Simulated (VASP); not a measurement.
VASP input:

KPOINTS:
```
Automatic mesh
0
Gamma
9 9 5
0 0 0
```

**POSCAR**
```
Gd
1
    1.8150000000    -3.1436720000     0.0000000000
    1.8150000000     3.1436720000     0.0000000000
    0.0000000000     0.0000000000     5.7800000000
Gd
2
Direct
  0.3333330000   0.6666670000   0.2500000000
  0.6666670000   0.3333330000   0.7500000000
```

INCAR:
```
SYSTEM = Gd
PREC = Accurate
ENCUT = 180
EDIFF = 1E-6
NELM = 100
ALGO = Normal
LREAL = .FALSE.
LASPH = .TRUE.
ISMEAR = 1
SIGMA = 0.1
GGA = PE
LMAXMIX = 6
LWAVE = .FALSE.
LCHARG = .FALSE.
ISIF = 3
IBRION = 2
NSW = 40
EDIFFG = -0.01
```

POTCAR, in this order: Gd_3 (PBE.64 set). Program: vasp_std.

What VASP printed:

**standard output**
```
...
 Reading from existing POTCAR
 Reading from existing POTCAR
 LDA part: xc-table for (Slater+PW92), standard interpolation
 POSCAR, INCAR and KPOINTS ok, starting setup
 WAVECAR not read
 entering main loop
       N       E                     dE             d eps       ncg     rms          rms(c)
DAV:   1     0.189123450752E+02    0.18912E+02   -0.52930E+03  1040   0.568E+02
DAV:   2    -0.835591791495E+01   -0.27268E+02   -0.26489E+02  1131   0.131E+02
DAV:   3    -0.912985155291E+01   -0.77393E+00   -0.74689E+00  1224   0.173E+01
DAV:   4    -0.914208162674E+01   -0.12230E-01   -0.12216E-01  1202   0.249E+00
DAV:   5    -0.914238728247E+01   -0.30566E-03   -0.30564E-03  1375   0.261E-01    0.224E+01
DAV:   6    -0.914044260694E+01    0.19447E-02   -0.19507E-02   991   0.102E+00    0.134E+01
DAV:   7    -0.914646563238E+01   -0.60230E-02   -0.35104E-02   981   0.136E+00    0.189E-01
DAV:   8    -0.914617475551E+01    0.29088E-03   -0.19499E-03  1106   0.322E-01    0.504E-02
DAV:   9    -0.914616581088E+01    0.89446E-05   -0.19865E-04  1162   0.101E-01    0.342E-02
DAV:  10    -0.914616724461E+01   -0.14337E-05   -0.25917E-05  1125   0.354E-02    0.440E-02
DAV:  11    -0.914616172476E+01    0.55199E-05   -0.47923E-06  1091   0.151E-02    0.189E-03
DAV:  12    -0.914616068079E+01    0.10440E-05   -0.26317E-07   573   0.384E-03    0.425E-03
DAV:  13    -0.914616087238E+01   -0.19159E-06   -0.83715E-08   558   0.202E-03
   1 F= -.91461609E+01 E0= -.91477651E+01  d E =-.914616E+01
 curvature:   0.00 expect dE= 0.000E+00 dE for cont linesearch  0.000E+00
 trial: gam= 0.00000 g(F)=  0.694E-41 g(S)=  0.451E-02 ort = 0.000E+00 (trialstep = 0.100E+01)
 search vector abs. value=  0.451E-02
 bond charge predicted
       N       E                     dE             d eps       ncg     rms          rms(c)
DAV:   1    -0.916502045082E+01   -0.18860E-01   -0.42653E-01   936   0.497E+00    0.702E-01
DAV:   2    -0.915340800358E+01    0.11612E-01   -0.21923E-02   976   0.112E+00    0.331E-01
DAV:   3    -0.914837301350E+01    0.50350E-02   -0.10683E-02   951   0.749E-01    0.133E-01
DAV:   4    -0.914832029879E+01    0.52715E-04   -0.10018E-03  1157   0.233E-01    0.110E-01
DAV:   5    -0.914832049972E+01   -0.20094E-06   -0.10221E-04  1192   0.581E-02    0.207E-02
DAV:   6    -0.914832297416E+01   -0.24744E-05   -0.93679E-06  1302   0.184E-02    0.637E-03
DAV:   7    -0.914832593666E+01   -0.29625E-05   -0.36763E-07   523   0.460E-03    0.120E-03
DAV:   8    -0.914832672835E+01   -0.79169E-06   -0.75223E-08   483   0.219E-03
   2 F= -.91483267E+01 E0= -.91498765E+01  d E =-.216586E-02
 trial-energy change:   -0.002166  1 .order   -0.002143   -0.004507    0.000222
 step:   0.9544(harm=  0.9531)  dis= 0.00000  next Energy=    -9.148332 (dE=-0.217E-02)
 bond charge predicted
       N       E                     dE             d eps       ncg     rms          rms(c)
DAV:   1    -0.914836725314E+01   -0.41316E-04   -0.89608E-04   946   0.228E-01    0.322E-02
DAV:   2    -0.914834730933E+01    0.19944E-04   -0.46574E-05   976   0.514E-02    0.152E-02
DAV:   3    -0.914833500089E+01    0.12308E-04   -0.21745E-05   951   0.337E-02    0.598E-03
DAV:   4    -0.914833194130E+01    0.30596E-05   -0.19837E-06   720   0.110E-02    0.486E-03
DAV:   5    -0.914833203709E+01   -0.95786E-07   -0.34938E-07   483   0.386E-03
   3 F= -.91483320E+01 E0= -.91498865E+01  d E =-.217116E-02
 curvature:  -0.48 expect dE=-0.105E-03 dE for cont linesearch -0.225E-07
 trial: gam= 0.05221 g(F)=  0.153E-40 g(S)=  0.221E-03 ort =-0.146E-04 (trialstep = 0.991E+00)
 search vector abs. value=  0.232E-03
 bond charge predicted
       N       E                     dE             d eps       ncg     rms          rms(c)
DAV:   1    -0.914892635988E+01   -0.59442E-03   -0.20202E-02   936   0.104E+00    0.127E-01
DAV:   2    -0.914862076661E+01    0.30559E-03   -0.47922E-04  1051   0.168E-01    0.550E-02
DAV:   3    -0.914847370955E+01    0.14706E-03   -0.18210E-04  1110   0.973E-02    0.231E-02
DAV:   4    -0.914845766308E+01    0.16046E-04   -0.34380E-05  1287   0.404E-02    0.160E-02
DAV:   5    -0.914845250037E+01    0.51627E-05   -0.20261E-06   757   0.919E-03    0.323E-03
DAV:   6    -0.914845275056E+01   -0.25020E-06   -0.27102E-07   493   0.372E-03
   4 F= -.91484528E+01 E0= -.91500117E+01  d E =-.120713E-03
 trial-energy change:   -0.000121  1 .order   -0.000122   -0.000218   -0.000027
 step:   1.1290(harm=  1.1290)  dis= 0.00000  next Energy=    -9.148456 (dE=-0.124E-03)
 reached required accuracy - stopping structural energy minimisation
```

OUTCAR:
```
------------------------ aborting loop because EDIFF is reached ----------------------------------------
  FORCE on cell =-STRESS in cart. coord.  units (eV):
  Direction    XX          YY          ZZ          XY          YZ          ZX
  --------------------------------------------------------------------------------------
  Total        0.0089337      0.0089337     -0.0014583      0.0000000      0.0000000      0.0000000
  in kB        0.2198002      0.2198002     -0.0358805      0.0000000      0.0000000      0.0000000
  external PRESSURE =       0.1345733 kB  Pullay stress =       0.0000000 kB
  volume of cell :       65.12
      direct lattice vectors                 reciprocal lattice vectors
     1.813042425 -3.140281382  0.000000000     0.275779537 -0.159221401 -0.000000000
     1.813042425  3.140281382  0.000000000     0.275779537  0.159221401  0.000000000
    -0.000000000 -0.000000000  5.718825328     0.000000000  0.000000000  0.174861085
 POSITION                                       TOTAL-FORCE (eV/Angst)
 -----------------------------------------------------------------------------------
      1.81304      1.04676      1.42971        -0.000000     -0.000000      0.000000
      1.81304     -1.04676      4.28912         0.000000      0.000000      0.000000
 -----------------------------------------------------------------------------------
    total drift:                                0.000000      0.000114     -0.000011
  FREE ENERGIE OF THE ION-ELECTRON SYSTEM (eV)
  ---------------------------------------------------
  free  energy   TOTEN  =        -9.1484527506 eV

  energy  without entropy=       -9.1531297437  energy(sigma->0) =       -9.15001175

 reached required accuracy - stopping structural energy minimisation
```
(Selected blocks of OUTCAR.)

Read input and log: which fault does this run have?
A) the lattice vectors form a left-handed set
B) the Γ-only program was given a k-mesh
C) the lattice was typed in bohr, and VASP reads ångström
D) ENCUT is too low for a cell relaxation, so Pulay stress biases the volume

D, ENCUT is too low for a cell relaxation, so Pulay stress biases the volume. The run ends without an error. Against the sound run, the energy per atom (σ→0) goes up by 0.011 eV/atom; the volume decreases by 0.8 %.

To mend it, set ENCUT = 400.

The mended run (PBE GGA, plane waves, VASP's PBE PAW potentials (set 64)) converges, and its OSZICAR ends with
```
   4 F= -.91702868E+01 E0= -.91718859E+01  d E =-.477325E-04
```

The compound is Gd in the hcp structure. The 4f electrons are frozen in the core of the lanthanide potential, so the 4f levels and their magnetism are missing. Both runs are without spin polarisation, while real Gd is a ferromagnetic metal at low temperature.
